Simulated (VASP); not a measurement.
Given:

```xyz
2
Lattice="2.9529 0.0000 0.0000 0.0000 2.9529 0.0000 0.0000 0.0000 2.9529" Properties=species:S:1:pos:R:3 pbc="T T T"
Cr     0.0000     0.0000     0.0000
Cr     1.4764     1.4764     1.4764
```
Starting moments (μB, in the order of the record's atoms Cr Cr): 2.6 -2.6.

All values below come from SCAN meta-GGA, VASP's PBE PAW potentials (set 64) (plane waves; VASP). Numerical set-up: 520 eV cut-off, 14×14×14 Γ-centred mesh, tetrahedra with Blöchl corrections, potentials Cr_pv.

Question: Tabulate the total density of states (states/eV per cell) against energy (eV; zero at the valence-band maximum or, without a gap, the Fermi level).

Answer: 
```
E (eV) | DOS (states/eV)
    -9.93 |  0.00
    -9.73 |  0.00
    -9.63 |  0.00
    -9.44 |  0.00
    -9.24 |  0.00
    -9.04 |  0.00
    -8.94 |  0.00
    -8.75 |  0.00
    -8.55 |  0.00
    -8.45 |  0.00
    -8.26 |  0.01
    -8.06 |  0.06
    -7.86 |  0.09
    -7.77 |  0.10
    -7.57 | # 0.12
    -7.37 | # 0.14
    -7.18 | # 0.16
    -7.08 | # 0.17
    -6.88 | # 0.18
    -6.69 | # 0.21
    -6.59 | # 0.22
    -6.39 | # 0.24
    -6.20 | # 0.26
    -6.00 | # 0.29
    -5.90 | # 0.30
    -5.71 | ## 0.34
    -5.51 | ## 0.37
    -5.41 | ## 0.40
    -5.21 | ## 0.45
    -5.02 | ## 0.55
    -4.82 | ### 0.72
    -4.72 | ##### 1.00
    -4.53 | ####### 1.47
    -4.33 | ##### 1.13
    -4.13 | ####### 1.46
    -4.04 | ######## 1.76
    -3.84 | ########## 2.17
    -3.64 | ########## 2.25
    -3.54 | ########### 2.43
    -3.35 | ################# 3.79
    -3.15 | ############ 2.67
    -2.96 | ############# 2.77
    -2.86 | ############### 3.42
    -2.66 | ################### 4.16
    -2.46 | ############## 3.17
    -2.37 | ########### 2.55
    -2.17 | #################### 4.40
    -1.97 | ########################## 5.83
    -1.78 | ################## 3.91
    -1.68 | ################ 3.56
    -1.48 | ################ 3.61
    -1.29 | ########## 2.11
    -1.09 | ####### 1.45
    -0.99 | ##### 1.14
    -0.80 | ### 0.67
    -0.60 | ## 0.45
    -0.50 | ## 0.37
    -0.31 | # 0.22
    -0.11 | # 0.21
     0.09 | # 0.24
     0.18 | # 0.26
     0.38 | ## 0.35
     0.58 | ##### 1.12
     0.68 | ####### 1.45
     0.87 | ############### 3.33
     1.07 | ###################### 4.98
     1.26 | ######################## 5.21
     1.36 | ######################### 5.57
     1.56 | ##################### 4.75
     1.76 | ####################### 5.09
     1.95 | ########### 2.52
     2.05 | ########## 2.22
     2.25 | ######## 1.84
     2.44 | ###################### 4.83
     2.54 | ############################## 6.65
```
Only 16 bands were computed, so the DOS is incomplete near the upper end of the table, and further states lie above it. Within 2 eV below the Fermi level the largest weight inside VASP's projection spheres is Cr d.

The compound is Cr in the bcc, AFM order structure. It was relaxed first, which changed the volume by +8 %.
